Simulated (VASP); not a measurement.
Level of theory: PBEsol GGA, VASP's PBE PAW potentials (set 64) (plane waves; VASP).

A VASP calculation is set up with these files.

POSCAR:
```
P
1
    1.6590954393    -5.1245831028    -0.0000000000
    1.6590954393     5.1245831028     0.0000000000
    0.0000000000     0.0000000000     4.1982712734
P
4
Direct
  0.1055734316   0.8944265684   0.9268483723
  0.3944265684   0.6055734316   0.4268483723
  0.6055734316   0.3944265684   0.5731516277
  0.8944265684   0.1055734316   0.0731516277
```

### INCAR
```
SYSTEM=P
ISMEAR=1   ! Methfessel-Paxton
EDIFF=1E-6
SIGMA=0.1   ! width (eV)
PREC=Accurate
LWAVE=F
EDIFFG=-0.02   ! ionic stop
LASPH=T   ! aspherical one-centre terms
ISIF=3
GGA=PS   ! PBEsol
NSW=60   ! most ionic steps
NELM=100
ALGO=Normal   ! blocked Davidson
IBRION=2   ! conjugate gradients
LREAL=F
ENCUT=520   ! plane-wave cut-off (eV)
LCHARG=F
```

KPOINTS:
```
Automatic mesh
0
G
 9 9 7
```

POTCAR, in this order: P (PBE.64 set). Program: vasp_std.

Output of the run:

### OSZICAR
```
       N       E                     dE             d eps       ncg     rms          rms(c)
DAV:   1     0.627346984152E+02    0.62735E+02   -0.86227E+03  2800   0.123E+03
DAV:   2    -0.190585278971E+02   -0.81793E+02   -0.79307E+02  3726   0.176E+02
DAV:   3    -0.231750526746E+02   -0.41165E+01   -0.40818E+01  3806   0.422E+01
DAV:   4    -0.232266407585E+02   -0.51588E-01   -0.51546E-01  3506   0.554E+00
DAV:   5    -0.232276124436E+02   -0.97169E-03   -0.97115E-03  3806   0.688E-01    0.101E+01
DAV:   6    -0.231043780382E+02    0.12323E+00   -0.65922E-02  3478   0.162E+00    0.589E+00
DAV:   7    -0.230505632673E+02    0.53815E-01   -0.10793E-01  3628   0.208E+00    0.262E-01
DAV:   8    -0.230500838286E+02    0.47944E-03   -0.10847E-02  3340   0.742E-01    0.169E-01
DAV:   9    -0.230501040785E+02   -0.20250E-04   -0.44664E-04  3772   0.152E-01    0.726E-02
DAV:  10    -0.230500904718E+02    0.13607E-04   -0.86009E-05  3502   0.569E-02    0.274E-02
DAV:  11    -0.230500918336E+02   -0.13617E-05   -0.82672E-06  3526   0.230E-02    0.117E-02
DAV:  12    -0.230500919631E+02   -0.12955E-06   -0.42976E-07  2048   0.481E-03
   1 F= -.23050092E+02 E0= -.23049959E+02  d E =-.230501E+02
```

**OUTCAR**
```
------------------------ aborting loop because EDIFF is reached ----------------------------------------
  FORCE on cell =-STRESS in cart. coord.  units (eV):
  Direction    XX          YY          ZZ          XY          YZ          ZX
  --------------------------------------------------------------------------------------
  Total       -0.0629838      0.0472592      0.0160160      0.0000000     -0.0000000      0.0000000
  in kB       -1.4135423      1.0606370      0.3594472      0.0000000     -0.0000000      0.0000000
  external PRESSURE =       0.0021806 kB  Pullay stress =       0.0000000 kB
  volume of cell :       71.39
      direct lattice vectors                 reciprocal lattice vectors
     1.659095439 -5.124583103  0.000000000     0.301369040 -0.097568912  0.000000000
     1.659095439  5.124583103  0.000000000     0.301369040  0.097568912  0.000000000
     0.000000000  0.000000000  4.198271273     0.000000000  0.000000000  0.238193279
 POSITION                                       TOTAL-FORCE (eV/Angst)
 -----------------------------------------------------------------------------------
      1.65910      4.04254      3.89116         0.000000      0.008961      0.005027
      1.65910      1.08204      1.79203         0.000000     -0.008961      0.005027
      1.65910     -1.08204      2.40625         0.000000      0.008961     -0.005027
      1.65910     -4.04254      0.30711         0.000000     -0.008961     -0.005027
 -----------------------------------------------------------------------------------
    total drift:                                0.000000     -0.000000     -0.000000
  FREE ENERGIE OF THE ION-ELECTRON SYSTEM (eV)
  ---------------------------------------------------
  free  energy   TOTEN  =       -23.0500919631 eV

  energy  without entropy=      -23.0496935949  energy(sigma->0) =      -23.04995917

 reached required accuracy - stopping structural energy minimisation
```
(Selected blocks of OUTCAR.)

Without a dispersion term in the relaxation, distances and binding between the weakly bound layers, chains or molecules are unreliable, and so is what depends on them.

The compound is P in the black structure. It was relaxed first, which changed the volume by -6 %. The start is the result of an earlier pass.
